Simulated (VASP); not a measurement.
Level of theory: PBEsol GGA, VASP's PBE PAW potentials (set 64) (plane waves; VASP 6.6.1).

Input for VASP

**POSCAR**
```
SnS2
1.0
  1.8255565787  -3.1619570227   0.0000000000
  1.8255565787   3.1619570227   0.0000000000
  0.0000000000   0.0000000000   6.0440694758
Sn S
1 2
Cart
  0.0000000000   0.0000000000   0.0000000000
  1.8255565787   1.0539877822   1.4735052464
  1.8255565787  -1.0539877822   4.5705642294
```

### KPOINTS
```
Automatic mesh
0
Gamma
8 8 5
0 0 0
```

### INCAR
```
ALGO  =  Normal
EDIFF  =  1E-8
ENCUT  =  400
GGA  =  PS
IBRION  =  8
ISMEAR  =  0
LASPH  =  .TRUE.
LCHARG  =  .FALSE.
LEPSILON  =  .TRUE.
LMAXMIX  =  4
LREAL  =  .FALSE.
LWAVE  =  .FALSE.
NELM  =  100
NSW  =  1
PREC  =  Accurate
SIGMA  =  0.01
SYSTEM  =  SnS2
```

POTCAR, in this order: Sn_d S (PBE.64 set). Program: vasp_std.

The resulting files:

File OUTCAR:
```


 HEAD OF MICROSCOPIC STATIC DIELECTRIC TENSOR (INDEPENDENT PARTICLE, excluding Hartree and local field effects)
 ------------------------------------------------------
           9.171607     0.000000     0.000000
           0.000000     9.171608    -0.000000
           0.000000    -0.000000     8.080250
 ------------------------------------------------------

 MACROSCOPIC STATIC DIELECTRIC TENSOR (including local field effects in DFT)
 ------------------------------------------------------
           8.509388     0.000000     0.000000
           0.000000     8.509390    -0.000000
           0.000000     0.000000     5.639930
 ------------------------------------------------------

 PIEZOELECTRIC TENSOR (including local field effects)  for field in x, y, z        (e  Angst)
          XX          YY          ZZ          XY          YZ          ZX
  --------------------------------------------------------------------------------
  x     0.00000     0.00000     0.00000     0.00000     0.00000     0.00000
  y     0.00000     0.00000     0.00000     0.00000     0.00000     0.00000
  z     0.00000     0.00000     0.00000     0.00000     0.00000     0.00000

 PIEZOELECTRIC TENSOR (including local field effects)  for field in x, y, z        (C/m^2)
          XX          YY          ZZ          XY          YZ          ZX
  --------------------------------------------------------------------------------
  x     0.00000     0.00000     0.00000     0.00000     0.00000     0.00000
  y     0.00000     0.00000     0.00000     0.00000     0.00000     0.00000
  z     0.00000     0.00000     0.00000     0.00000     0.00000     0.00000

 BORN EFFECTIVE CHARGES (including local field effects) (in |e|, cummulative output)
 ---------------------------------------------------------------------------------
 ion    1
    1     4.90443     0.00000     0.00000
    2     0.00000     4.90443    -0.00000
    3     0.00000     0.00000     1.70632
 ion    2
    1    -2.45222     0.00000     0.00000
    2     0.00000    -2.45222    -0.00000
    3     0.00000    -0.00000    -0.85316
 ion    3
    1    -2.45222     0.00000     0.00000
    2     0.00000    -2.45222    -0.00000
    3    -0.00000    -0.00000    -0.85316

   1 f  =   10.183803 THz    63.986722 2PiTHz  339.695106 cm-1    42.116806 meV

   2 f  =    9.122314 THz    57.317192 2PiTHz  304.287654 cm-1    37.726844 meV

   3 f  =    6.081240 THz    38.209558 2PiTHz  202.848331 cm-1    25.149976 meV

   4 f  =    6.081239 THz    38.209554 2PiTHz  202.848313 cm-1    25.149974 meV

   5 f  =    5.987636 THz    37.621426 2PiTHz  199.726035 cm-1    24.762861 meV

   6 f  =    5.987635 THz    37.621423 2PiTHz  199.726018 cm-1    24.762859 meV

   7 f/i=    0.001713 THz     0.010763 2PiTHz    0.057137 cm-1     0.007084 meV

   8 f/i=    0.001713 THz     0.010763 2PiTHz    0.057137 cm-1     0.007084 meV

   9 f/i=    0.005547 THz     0.034853 2PiTHz    0.185029 cm-1     0.022941 meV

 MACROSCOPIC STATIC DIELECTRIC TENSOR IONIC CONTRIBUTION
 ------------------------------------------------------
           9.904337    -0.000000    -0.000000
          -0.000000     9.904339    -0.000000
          -0.000000    -0.000000     0.427028
 ------------------------------------------------------

 ELASTIC MODULI CONTR FROM IONIC RELAXATION (kBar)
 Direction    XX          YY          ZZ          XY          YZ          ZX
 --------------------------------------------------------------------------------
 XX        -201.6665   -195.2958   -449.6169     -0.0000    -29.8189     -0.0000
 YY        -195.2958   -201.6666   -449.6169     -0.0000     29.8189     -0.0000
 ZZ        -449.6169   -449.6169  -1018.5115     -0.0000      0.0000     -0.0000
 XY          -0.0000     -0.0000     -0.0000     -3.1854     -0.0000    -37.0668
 YZ         -29.8189     29.8189      0.0000     -0.0000   -279.1413     -0.0000
 ZX          -0.0000     -0.0000     -0.0000    -37.0668     -0.0000   -431.3295
 --------------------------------------------------------------------------------

 PIEZOELECTRIC TENSOR IONIC CONTR  for field in x, y, z        (C/m^2)
          XX          YY          ZZ          XY          YZ          ZX
  --------------------------------------------------------------------------------
  x    -0.00000    -0.00000    -0.00000    -0.00000    -0.00000    -0.00000
  y    -0.00000     0.00000     0.00000    -0.00000    -0.00000    -0.00000
  z     0.00000     0.00000     0.00000     0.00000    -0.00000     0.00000
```
(Selected blocks of OUTCAR.)

The dielectric response may not be converged in the k-mesh; for small gaps it tends to come out too large. Tensors are in the Cartesian frame of the cell as typed. Without a dispersion term in the relaxation, distances and binding between the weakly bound layers, chains or molecules are unreliable, and so is what depends on them.

The compound is SnS2 in the 1T layered structure. It was relaxed first.
